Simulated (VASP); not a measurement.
Set up this calculation in VASP 6.6.1, as the native input.

| Property | Result |
| --- | --- |
| Task | single point |
| Functional | r2SCAN |
| Potentials or basis | VASP PAW PBE potentials, release 64 (Sb, S, As) |
| Cutoff | 520 eV |
| k mesh | 3 × 2 × 5 |
| Occupations | methfessel-paxton, width 0.174 eV |
| Spin | no spin polarisation |
| Dipole correction | no |
| Further INCAR settings | ALGO = Normal; EDIFF = 1e-06; NBANDS = 44 |

SbAsS:

```xyz
12
Lattice="7.4329 -0.0775 -0.0816 -0.0937 8.9136 -0.1171 -0.0408 -0.0484 3.6879" Properties=species:S:1:pos:R:3 pbc="T T T"
Sb    0.9771    1.2142    1.0693
Sb    6.2711    7.6213    2.4896
Sb    4.7701    3.2514    0.7281
Sb    2.5246    5.7135    2.7704
S     5.8562    0.1801    0.9149
S     1.3843    8.5000    2.6469
S     2.1660    3.9861    0.7422
S     5.1874    4.6429    2.6299
As    3.3954    7.3005    0.8021
As    3.7812    1.4904    2.6995
As    7.1660    5.9659    0.7592
As    0.0087    2.8085    2.6302
```

The cell was built by a generator and needn't be a form met in nature.

These files were run (other wordings do the same):

POSCAR

```
SbAsS
1.0
    7.4328965800     -0.0774899100     -0.0816301400
   -0.0937221800      8.9136245000     -0.1170969600
   -0.0408150700     -0.0484086200      3.6878900800
Sb S As
4 4 4
Direct
    0.1348360000      0.1390050000      0.2973380000
    0.8585850000      0.8664040000      0.7215940000
    0.6476720000      0.3716150000      0.2235630000
    0.3521120000      0.6482850000      0.7795880000
    0.7897030000      0.0285170000      0.2664800000
    0.2024700000      0.9594440000      0.7526700000
    0.2983100000      0.4509920000      0.2221720000
    0.7086850000      0.5310910000      0.7456790000
    0.4685970000      0.8244830000      0.2540380000
    0.5150430000      0.1757510000      0.7489740000
    0.9740200000      0.6791220000      0.2489890000
    0.0091720000      0.3190850000      0.7235390000
```

INCAR.step1

```
PREC = Accurate
ENCUT = 520
ISMEAR = 1
SIGMA = 0.174
LREAL = F
LASPH = T
NELM = 100
NBANDS = 44
GGA = PE
ALGO = Normal
EDIFF = 1E-4
LWAVE = T
LCHARG = F
```

INCAR.step2

```
PREC = Accurate
ENCUT = 520
EDIFF = 1E-6
ISMEAR = 1
SIGMA = 0.174
LREAL = F
LASPH = T
NELM = 100
ALGO = Normal
ISIF = 2
LWAVE = F
LCHARG = F
METAGGA = R2SCAN
LMIXTAU = T
NBANDS = 44
ISTART = 1
```

KPOINTS

```
Automatic mesh
0
Gamma
  3 2 5
```

Potentials or basis: VASP PAW PBE potentials, release 64 (Sb, S, As).

Launch:

```bash
$ cat potpaw_PBE.64/Sb/POTCAR potpaw_PBE.64/S/POTCAR potpaw_PBE.64/As/POTCAR > POTCAR
$ cp INCAR.step1 INCAR
$ mpirun -np 1 vasp_std > vasp.out
$ cp INCAR.step2 INCAR
$ mpirun -np 1 vasp_std > vasp.out
```

It gave:

The pressure is 15.0 GPa. The largest force is 3.399 eV/Å and the band gap on the k mesh is none (metal or under the smearing width).

Caveat: the PAW data sets were made with another functional, which shifts forces and pressure a little.

Wall time 5 min on 1 thread of Intel(R) Xeon(R) 6975P-C (Granite Rapids), with other jobs on the host, peak memory 0.43 GiB.
